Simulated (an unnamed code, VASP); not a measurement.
## Na3BiAu in VASP and in the unnamed code

Contents of INCAR:

```
  PREC = Accurate
  ENCUT = 600
  EDIFF = 1E-7
  ISMEAR = 0
  SIGMA = 0.1
  LREAL = F
  LASPH = T
  NELM = 80
  ALGO = Fast
  ISIF = 3
  LWAVE = F
  LCHARG = F
  GGA = PE
  IBRION = 2
  NSW = 100
  EDIFFG = -0.01
```

File KPOINTS:

```
Automatic mesh
0
Gamma
  8 8 8
```

The input POSCAR:

```
Na3BiAu
1.0
    5.4888974879      0.0000000000      0.0000000000
    0.0000000000      5.4888974879      0.0000000000
    0.0000000000      0.0000000000      5.4888974879
Na Bi Au
3 1 1
Direct
    0.5000000000      0.5000000000      0.0000000000
    0.0000000000      0.5000000000      0.5000000000
    0.5000000000      0.0000000000      0.5000000000
    0.0000000000      0.0000000000      0.0000000000
    0.5000000000      0.5000000000      0.5000000000
```

Input for the unnamed code:

```yaml
crystal:
  lattice:
    - [5.4888974879, 0.0, 0.0]
    - [0.0, 5.4888974879, 0.0]
    - [0.0, 0.0, 5.4888974879]
  atoms:
    - { symbol: Na, position: [0.5, 0.5, 0.0] }
    - { symbol: Na, position: [0.0, 0.5, 0.5] }
    - { symbol: Na, position: [0.5, 0.0, 0.5] }
    - { symbol: Bi, position: [0.0, 0.0, 0.0] }
    - { symbol: Au, position: [0.5, 0.5, 0.5] }
basis:
  ecutwfc: 420
kpoints:
  mp_grid: { grid: [8, 8, 8] }
hamiltonian:
  xc: pbe
scf:
  occupations: { method: gaussian, width: 0.1 }
output:
  forces: true
  stress: true
  eigenvalues: true
  write_density: true
  write_potential: true
  elf: true
  volumetric_format: npy
relax:
  adjacent_minimum: "off"
  f_tol: 0.01
  max_steps: 80
  cell: { stress_tol: 0.05 }
```

Change from the starting cell: species swapped into the Tm3InN type (Pm-3m, No. 221).

Alike in both runs: task relaxation of cell and atoms; functional PBE; k mesh 8 × 8 × 8; occupations gaussian, width 0.1 eV; no spin polarisation.

```csv
,VASP,unnamed code
version,VASP 6.6.1,unnamed code
potentials or method,"VASP PAW PBE potentials, release 64 (Na_pv, Bi_d, Au)","scalar-relativistic, plane waves, PAW"
plane-wave cutoff (eV),600,420
valence electrons in the cell,47,61
```

```csv
,VASP,unnamed code,unnamed code less VASP
"gap on the k mesh at the Fermi level, each at its own relaxed structure (eV)",none,none,-
relaxed volume (Å³/atom),33.07,33.07,0.000
relaxed cell length with the largest relative difference (Å),5.489,5.489,0.0000
```

A gap of «none» marks a metal or a gap that the smearing closes. The two sets of potentials don't hold the same shells in valence.

Caveats: the relaxation stopped at its first step, so nothing moved; spin-orbit coupling is left out, which moves the levels of the heavy elements.

Cost of the runs:

- unnamed code: 14 s of wall time on 1 thread of an Intel Xeon 6975P-C (Granite Rapids), started by `dft run input.yaml --threads 1 --pin off --max-ram 2048MiB --backend cpu --events-out ev --progress --plain --runs-dir out`.

Each run was timed once on a host shared with other jobs, which can slow it. The unnamed code's time covers its whole relaxation, of 2 steps. The unnamed code was a development build. These times show the scale of the cost.
